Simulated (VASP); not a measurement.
Calculation: SCAN meta-GGA, VASP's PBE PAW potentials (set 64) (plane waves; VASP 6.6.1).

A VASP calculation is set up with these files.

### INCAR
```
! general
SYSTEM =AlB2
PREC   =Accurate
ENCUT  =520   ! plane-wave cut-off (eV)
LREAL  =.FALSE.   ! projection in real space or not
LASPH  =.TRUE.   ! aspherical one-centre terms

! electronic loop
EDIFF  =1E-7
NELM   =100
ALGO   =Normal
LMIXTAU=.TRUE.

! smearing
ISMEAR =-5   ! tetrahedra, Bloechl

! functional
METAGGA=SCAN

! ions
ISIF   =2   ! forces and stress, cell fixed

! output
LWAVE  =.FALSE.
LCHARG =.FALSE.
LORBIT =11
NEDOS  =601

! other
LEFG   =.TRUE.
```

File POSCAR:
```
AlB2
1
    1.4909424196    -2.5823875696    -0.0000000000
    1.4909424196     2.5823875696    -0.0000000000
   -0.0000000000     0.0000000000     3.3019814465
Al B
1 2
Direct
  0.0000000000   0.0000000000   0.0000000000
  0.3333330000   0.6666670000   0.5000000000
  0.6666670000   0.3333330000   0.5000000000
```

KPOINTS_OPT:
```
k-points along high-symmetry lines
6
Line-mode
Reciprocal
  0.000000   0.000000   0.000000 ! GAMMA
  0.000000   0.500000   0.000000 ! M

  0.000000   0.500000   0.000000 ! M
 -0.333333   0.666667   0.000000 ! K

 -0.333333   0.666667   0.000000 ! K
  0.000000   0.000000   0.000000 ! GAMMA

  0.000000   0.000000   0.000000 ! GAMMA
  0.000000   0.000000   0.500000 ! A

  0.000000   0.000000   0.500000 ! A
  0.000000   0.500000   0.500000 ! L

  0.000000   0.500000   0.500000 ! L
 -0.333333   0.666667   0.500000 ! H

 -0.333333   0.666667   0.500000 ! H
  0.000000   0.000000   0.500000 ! A

  0.000000   0.500000   0.500000 ! L
  0.000000   0.500000   0.000000 ! M

 -0.333333   0.666667   0.500000 ! H
 -0.333333   0.666667   0.000000 ! K
```

File KPOINTS:
```
K-points
0
gamma
 13 13 10
```

POTCAR, in this order: Al B (PBE.64 set). Program: vasp_std.

Output of the run:

### OSZICAR
```
       N       E                     dE             d eps       ncg     rms          rms(c)
DAV:   1     0.112391670744E+01    0.11239E+01   -0.39945E+03  2056   0.900E+02
DAV:   2    -0.252443163956E+02   -0.26368E+02   -0.25538E+02  2848   0.129E+02
DAV:   3    -0.255780452081E+02   -0.33373E+00   -0.32714E+00  2704   0.172E+01
DAV:   4    -0.255797235694E+02   -0.16784E-02   -0.16924E-02  3160   0.812E-01
DAV:   5    -0.255797244215E+02   -0.85207E-06   -0.84849E-06  2832   0.196E-02    0.621E+00
DAV:   6    -0.228463267811E+02    0.27334E+01   -0.43729E+00  2344   0.144E+01    0.298E+00
DAV:   7    -0.227367280291E+02    0.10960E+00   -0.85530E-01  2248   0.103E+01    0.126E+00
DAV:   8    -0.227838294661E+02   -0.47101E-01   -0.50233E-01  2584   0.833E+00    0.545E-01
DAV:   9    -0.226353963656E+02    0.14843E+00   -0.58536E-01  2040   0.109E+01    0.383E-01
DAV:  10    -0.228120167193E+02   -0.17662E+00   -0.58575E-01  2040   0.114E+01    0.291E-01
DAV:  11    -0.228137756219E+02   -0.17589E-02   -0.27516E-03  3384   0.579E-01    0.259E-01
DAV:  12    -0.228131750634E+02    0.60056E-03   -0.15439E-03  2088   0.555E-01    0.260E-01
DAV:  13    -0.228166284779E+02   -0.34534E-02   -0.72478E-03  2120   0.146E+00    0.314E-01
DAV:  14    -0.228157032088E+02    0.92527E-03   -0.12628E-02  2088   0.141E+00    0.329E-01
DAV:  15    -0.228158632281E+02   -0.16002E-03   -0.24385E-04  2920   0.208E-01    0.289E-01
DAV:  16    -0.228159409133E+02   -0.77685E-04   -0.28130E-04  2112   0.245E-01    0.160E-01
DAV:  17    -0.228163941076E+02   -0.45319E-03   -0.14430E-03  2048   0.594E-01    0.554E-02
DAV:  18    -0.228164105163E+02   -0.16409E-04   -0.96922E-06  3216   0.391E-02    0.534E-02
DAV:  19    -0.228163989183E+02    0.11598E-04   -0.77976E-06  2144   0.414E-02    0.541E-02
DAV:  20    -0.228164883781E+02   -0.89460E-04   -0.72825E-04  2048   0.372E-01    0.160E-02
DAV:  21    -0.228164267577E+02    0.61620E-04   -0.90889E-05  2552   0.128E-01    0.367E-03
DAV:  22    -0.228164221758E+02    0.45819E-05   -0.10300E-06  2688   0.120E-02    0.429E-03
DAV:  23    -0.228164204603E+02    0.17156E-05   -0.17508E-06  2192   0.201E-02    0.411E-03
DAV:  24    -0.228164336559E+02   -0.13196E-04   -0.47812E-06  2136   0.293E-02    0.162E-03
DAV:  25    -0.228164403303E+02   -0.66744E-05   -0.18167E-06  2192   0.189E-02    0.207E-03
DAV:  26    -0.228164420639E+02   -0.17336E-05   -0.59031E-08  1400   0.362E-03    0.128E-03
DAV:  27    -0.228164407502E+02    0.13137E-05   -0.22361E-08  1144   0.239E-03    0.292E-04
DAV:  28    -0.228164395580E+02    0.11921E-05   -0.70155E-08  1112   0.439E-03    0.139E-04
DAV:  29    -0.228164391923E+02    0.36576E-06   -0.18101E-08  1104   0.248E-03    0.136E-04
DAV:  30    -0.228164388265E+02    0.36577E-06   -0.77511E-09  1088   0.125E-03    0.431E-05
DAV:  31    -0.228164386926E+02    0.13390E-06   -0.92984E-10  1088   0.463E-04    0.722E-05
DAV:  32    -0.228164386952E+02   -0.25780E-08   -0.18608E-10  1072   0.211E-04
   1 F= -.22816439E+02 E0= -.22816439E+02  d E =0.000000E+00
       N       E                     dE             ncg
```

### OUTCAR
```
------------------------ aborting loop because EDIFF is reached ----------------------------------------
  FORCE on cell =-STRESS in cart. coord.  units (eV):
  Direction    XX          YY          ZZ          XY          YZ          ZX
  --------------------------------------------------------------------------------------
  Total        0.0541775      0.0541775     -0.1322871      0.0000000     -0.0000000     -0.0000000
  in kB        3.4138384      3.4138372     -8.3356809      0.0000000     -0.0000000     -0.0000000
  external PRESSURE =      -0.5026684 kB  Pullay stress =       0.0000000 kB
  volume of cell :       25.43
      direct lattice vectors                 reciprocal lattice vectors
     1.490942420 -2.582387570  0.000000000     0.335358357 -0.193619272  0.000000000
     1.490942420  2.582387570  0.000000000     0.335358357  0.193619272  0.000000000
     0.000000000  0.000000000  3.301981447     0.000000000  0.000000000  0.302848461
 POSITION                                       TOTAL-FORCE (eV/Angst)
 -----------------------------------------------------------------------------------
      0.00000      0.00000      0.00000        -0.000000     -0.000000      0.000000
      1.49094      0.86080      1.65099         0.000000      0.000000      0.000000
      1.49094     -0.86080      1.65099         0.000000     -0.000000      0.000000
 -----------------------------------------------------------------------------------
    total drift:                                0.000000     -0.000000      0.000000
  FREE ENERGIE OF THE ION-ELECTRON SYSTEM (eV)
  ---------------------------------------------------
  free  energy   TOTEN  =       -22.8164386952 eV

  energy  without entropy=      -22.8164386952  energy(sigma->0) =      -22.81643870

 total charge

# of ion       s       p       d       tot
------------------------------------------
    1        0.356   0.360   0.000   0.716
    2        0.690   1.353   0.000   2.042
    3        0.690   1.353   0.000   2.042
--------------------------------------------------
tot          1.735   3.065   0.000   4.801
```
(Selected blocks of OUTCAR.)

OUTCAR:
```
 val. band max:       10.1392633011   @ k =   0.0000   0.0000   0.1000

 cond. band min:      10.1271486260   @ k =   0.3846   0.2308   0.1000


 Fermi energy:        10.2301334542

 k-point     1 :       0.0000    0.0000    0.0000
  band No.  band energies     occupation
      1      -6.4810      2.00000
      2       4.6630      2.00000
      3       8.4348      2.00000
      4       8.4349      2.00000
      5       8.8886      2.04423
      6      14.1253      0.00000
      7      14.1254      0.00000
      8      17.9455      0.00000

 k-point     2 :       0.0769    0.0000    0.0000
  band No.  band energies     occupation
      1      -6.3634      2.00000
      2       4.7836      2.00000
      3       7.7922      2.00000
      4       8.1034      2.00000
      5       8.9926      2.22573
      6      14.0081      0.00000
      7      14.6866      0.00000
      8      18.0948      0.00000

 k-point     3 :       0.1538    0.0000    0.0000
  band No.  band energies     occupation
      1      -6.0115      2.00000
      2       5.1440      2.00000
      3       6.2663      2.00000
      4       7.3832      2.00000
      5       9.3125      2.18490
      6      13.6429      0.00000
      7      16.0814      0.00000
      8      18.2999      0.00000

 k-point     4 :       0.2308    0.0000    0.0000
  band No.  band energies     occupation
      1      -5.4276      2.00000
      2       4.4214      2.00000
      3       5.7392      2.00000
      4       6.6258      2.00000
      5       9.8355      1.23047
      6      13.1726      0.00000
      7      16.7747      0.00000
      8      17.8923      0.00000

 k-point     5 :       0.3077    0.0000    0.0000
  band No.  band energies     occupation
      1      -4.6161      2.00000
      2       2.5447      2.00000
      3       5.9941      2.00000
      4       6.5553      2.00000
      5      10.5314      0.02563
      6      12.7644      0.00000
      7      14.7890      0.00000
...
```

For a metal the tetrahedron method with Blöchl corrections gives inexact stress and forces.

The compound is AlB2 in the AlB2 type structure. It was relaxed first. The electron count is odd and the run is not spin-polarised, which forces a metal.
